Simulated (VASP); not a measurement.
These are PBE GGA, VASP's PBE PAW potentials (set 64) (plane waves; VASP 6.6.1) values and carry that method's errors.

VASP ran on this input.

POSCAR:
```
ZrS2
1
    1.7701851758    -3.0660507461    -0.0000000000
    1.7701851758     3.0660507461     0.0000000000
    0.0000000000    -0.0000000000     5.3713697549
Zr S
1 2
Direct
  0.0000000000   1.0000000000   0.0000000000
  0.3333330000   0.6666670000   0.2749602829
  0.6666670000   0.3333330000   0.7250397171
```

### KPOINTS
```
Automatic mesh
0
Gamma
6 6 4
0 0 0
```

INCAR:
```
! general
SYSTEM  = ZrS2
PREC    = Accurate
ENCUT   = 480   ! plane-wave cut-off (eV)
LREAL   = .False.   ! projection in real space or not
LASPH   = .True.

! electronic loop
EDIFF   = 1E-7
NELM    = 100   ! most electronic steps
ALGO    = Normal   ! blocked Davidson
LMAXMIX = 4

! smearing
ISMEAR  = 0   ! Gaussian
SIGMA   = 0.05   ! width (eV)

! functional
GGA     = PE   ! PBE

! ions
IBRION  = 2   ! conjugate gradients
NSW     = 40   ! most ionic steps
ISIF    = 3   ! ions, shape and volume
EDIFFG  = -0.01   ! ionic stop
PSTRESS = 100   ! kbar

! output
LWAVE   = .False.
LCHARG  = .False.
```

POTCAR, in this order: Zr_sv S (PBE.64 set). Program: vasp_std.

Output of the run:

OUTCAR:
```
 ion  position               nearest neighbor table
   1  0.000  0.000  0.000-   2 2.52   3 2.52   3 2.52   2 2.52   3 2.52   2 2.52
   2  0.333  0.667  0.275-   1 2.52   1 2.52   1 2.52
   3  0.667  0.333  0.725-   1 2.52   1 2.52   1 2.52
  LATTYP: Found a hexagonal cell.
 ALAT       =     3.5403704233
 C/A-ratio  =     1.5171773325
 Subroutine PRICEL returns:
 Original cell was already a primitive cell.
 Subroutine GETGRP returns: Found 12 space group operations
The static configuration has the point symmetry D_3d.
The dynamic configuration has the point symmetry D_3d.
 Subroutine INISYM returns: Found 12 space group operations
 Subroutine IBZKPT returns following result:
 Found     24 irreducible k-points:

 Following reciprocal coordinates:
            Coordinates               Weight
  0.000000  0.000000  0.000000      1.000000
  0.166667  0.000000  0.000000      6.000000
  0.333333  0.000000  0.000000      6.000000
  0.500000  0.000000  0.000000      3.000000
  0.166667  0.166667  0.000000      6.000000
  0.333333  0.166667  0.000000     12.000000
  0.333333  0.333333  0.000000      2.000000
...
```

OSZICAR:
```
       N       E                     dE             d eps       ncg     rms          rms(c)
DAV:   1     0.165360385462E+03    0.16536E+03   -0.12039E+04   768   0.134E+03
DAV:   2    -0.140041288498E+02   -0.17936E+03   -0.17688E+03   992   0.317E+02
DAV:   3    -0.227383866675E+02   -0.87343E+01   -0.87241E+01  1384   0.637E+01
DAV:   4    -0.228816268745E+02   -0.14324E+00   -0.14321E+00  1040   0.764E+00
DAV:   5    -0.228857151786E+02   -0.40883E-02   -0.40883E-02  1280   0.956E-01    0.191E+01
DAV:   6    -0.211452628327E+02    0.17405E+01   -0.75845E+00   920   0.157E+01    0.949E+00
DAV:   7    -0.210765528106E+02    0.68710E-01   -0.70642E-01  1120   0.500E+00    0.402E+00
DAV:   8    -0.210853710236E+02   -0.88182E-02   -0.83861E-02  1064   0.194E+00    0.108E+00
DAV:   9    -0.210851137846E+02    0.25724E-03   -0.12240E-02   968   0.820E-01    0.412E-01
DAV:  10    -0.210853376970E+02   -0.22391E-03   -0.11851E-03  1144   0.281E-01    0.156E-01
DAV:  11    -0.210853168854E+02    0.20812E-04   -0.33220E-05  1080   0.494E-02    0.458E-02
DAV:  12    -0.210853408054E+02   -0.23920E-04   -0.31247E-05   928   0.534E-02    0.211E-02
DAV:  13    -0.210853402986E+02    0.50683E-06   -0.93739E-07  1096   0.747E-03    0.103E-02
DAV:  14    -0.210853403257E+02   -0.27133E-07   -0.57695E-07  1000   0.574E-03
   1 F= -.17446169E+02 E0= -.17445948E+02  d E =-.174462E+02
```

OUTCAR:
```
------------------------ aborting loop because EDIFF is reached ----------------------------------------
  FORCE on cell =-STRESS in cart. coord.  units (eV):
  Direction    XX          YY          ZZ          XY          YZ          ZX
  --------------------------------------------------------------------------------------
  Total        3.6465723      3.6465725      3.6356308      0.0000000      0.0000000      0.0000000
  in kB      100.2033690    100.2033744     99.9027114      0.0000000      0.0000000      0.0000000
  external PRESSURE =       0.1031516 kB  Pullay stress =     100.0000000 kB
  volume of cell :       58.31
      direct lattice vectors                 reciprocal lattice vectors
     1.770185176 -3.066050746  0.000000000     0.282456325 -0.163076231  0.000000000
     1.770185176  3.066050746  0.000000000     0.282456325  0.163076231  0.000000000
     0.000000000  0.000000000  5.371369755     0.000000000  0.000000000  0.186172251
 POSITION                                       TOTAL-FORCE (eV/Angst)
 -----------------------------------------------------------------------------------
      0.00000      0.00000      0.00000        -0.000000      0.000000      0.000000
      1.77019      1.02202      1.47691         0.000000      0.000000      0.001617
      1.77019     -1.02202      3.89446        -0.000000     -0.000000     -0.001617
 -----------------------------------------------------------------------------------
    total drift:                                0.000000     -0.000000      0.000000
  FREE ENERGIE OF THE ION-ELECTRON SYSTEM (eV)
  ---------------------------------------------------
  free  energy   TOTEN  =       -21.0853403257 eV

  energy  without entropy=      -21.0848975248  energy(sigma->0) =      -21.08511893
  enthalpy is  TOTEN    =       -17.4461690096 eV   P V=        3.6391713161

 reached required accuracy - stopping structural energy minimisation
```
(Selected blocks of OUTCAR.)

OUTCAR:
```
 val. band max:        7.0472292438   @ k =   0.0000   0.0000   0.0000

 cond. band min:       7.1084858741   @ k =   0.5000   0.0000   0.5000


 Fermi energy:         7.0642031884

 k-point     1 :       0.0000    0.0000    0.0000
  band No.  band energies     occupation
      1     -42.2533      2.00000
      2     -20.3872      2.00000
      3     -20.1695      2.00000
      4     -20.1695      2.00000
      5      -6.8789      2.00000
      6      -4.6944      2.00000
      7       1.2376      2.00000
      8       3.6132      2.00000
      9       3.6132      2.00000
     10       6.5295      2.00000
     11       6.5295      2.00000
     12       7.0472      1.36884
     13       8.1456      0.00000
     14       8.1456      0.00000
     15       8.6680      0.00000
     16      11.0849      0.00000

 k-point     2 :       0.1667    0.0000    0.0000
  band No.  band energies     occupation
      1     -42.2456      2.00000
      2     -20.3654      2.00000
      3     -20.2673      2.00000
      4     -20.1903      2.00000
      5      -6.5521      2.00000
      6      -4.8078      2.00000
      7       1.6791      2.00000
      8       3.4341      2.00000
      9       3.7808      2.00000
     10       4.8631      2.00000
     11       5.8036      2.00000
     12       6.4872      2.00000
     13       8.0267      0.00000
     14       8.8700      0.00000
     15       9.0687      0.00000
     16      11.3284      0.00000

 k-point     3 :       0.3333    0.0000    0.0000
  band No.  band energies     occupation
      1     -42.2299      2.00000
      2     -20.4580      2.00000
      3     -20.3198      2.00000
      4     -20.2315      2.00000
      5      -5.8137      2.00000
      6      -5.0229      2.00000
      7       2.4850      2.00000
      8       2.6542      2.00000
      9       3.7961      2.00000
     10       3.9971      2.00000
     11       5.0593      2.00000
     12       5.1164      2.00000
     13       7.5214      0.00000
...
```

Without a dispersion term in the relaxation, distances and binding between the weakly bound layers, chains or molecules are unreliable, and so is what depends on them.

The compound is ZrS2 in the 1T layered structure. It was relaxed first under an external pressure of 10 GPa.
